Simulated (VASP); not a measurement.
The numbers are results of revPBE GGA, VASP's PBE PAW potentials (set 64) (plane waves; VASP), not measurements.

The input files of a VASP run:

### KPOINTS
```
kpoints
0
Gamma
 6 6 3
0 0 0
```

**INCAR**
```
# general
SYSTEM  = HfS2
PREC    = Accurate
ENCUT   = 520
LREAL   = F   # projection in real space or not
LASPH   = T   # aspherical one-centre terms

# electronic loop
EDIFF   = 1E-6
NELM    = 100   # most electronic steps
ALGO    = Normal
LMAXMIX = 6

# smearing
ISMEAR  = 0   # Gaussian
SIGMA   = 0.05   # width (eV)

# functional
GGA     = RE

# ions
IBRION  = 2
NSW     = 60
ISIF    = 3
EDIFFG  = -0.02   # ionic stop

# output
LWAVE   = F
LCHARG  = F
```

### POSCAR
```
HfS2
1
    1.8351281071    -3.1785348984    -0.0000000000
    1.8351281071     3.1785348984     0.0000000000
    0.0000000000    -0.0000000000     7.8119647111
Hf S
1 2
Direct
  1.0000000000   0.0000000000   0.0000000000
  0.3333330000   0.6666670000   0.1848363478
  0.6666670000   0.3333330000   0.8151636522
```

POTCAR, in this order: Hf_pv S (PBE.64 set). Program: vasp_std.

Question: What will the output report for the number of irreducible k-points (NKPTS), largest plane-wave count, number of space-group operations, FFT grid (NGX, NGY, NGZ)?

Answer: 
```json
{
 "number of irreducible k-points (NKPTS)": "17",
 "largest_plane_wave_count": "2482",
 "number_of_space_group_operations": "12",
 "FFT grid (NGX, NGY, NGZ)": "28 × 28 × 60"
}
```

The compound is HfS2 in the 1T layered structure. It was relaxed first, which changed the volume by +37 %, mostly by widening the gap between the layers (c went from 5.85 to 7.81 Å): revPBE has no dispersion correction here and barely binds them, so this cell is not a realistic one for HfS2. The start is the result of an earlier pass.
